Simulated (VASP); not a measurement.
The numbers below are computed, except where a source is named.
# Does it matter? Program in dipole of a molecule

In 9 series on 9 materials only this choice changed; each option is compared with the first row's run of the same material. Wanted: dipole moment within 0.02 D; HOMO under the vacuum level within 0.05 eV; forces within 0.02 eV/Å.

| Program | Runs | Within half of the tolerance | Further off | No result | Median time against the first row |
|---|---|---|---|---|---|
| vasp_gam | 9 | 9 | 0 | 0 | 1 |
| vasp_std | 9 | 9 | 0 | 0 | 1.14 |

Times are compared on one kind of processor with the same number of cores, for runs of at least five seconds.

Among the options that agree in at least nine runs of ten, no other saves much time. All of them give the same answer within the tolerance, so only the time decides.

Materials: AgCl, C₂H₂S, GeSe, H₂O, SiH₂Cl₂, SiH₃Cl, SiICl₃, SiI₂F₂, TlBr.

Run times: 9 timed runs behind this (inputs of 2 to 5 atoms) took 8.8 to 41 min of wall time each (median 21 min), on 4 MPI ranks of various AMD EPYC and Intel Xeon processors. The hosts were shared with other jobs.
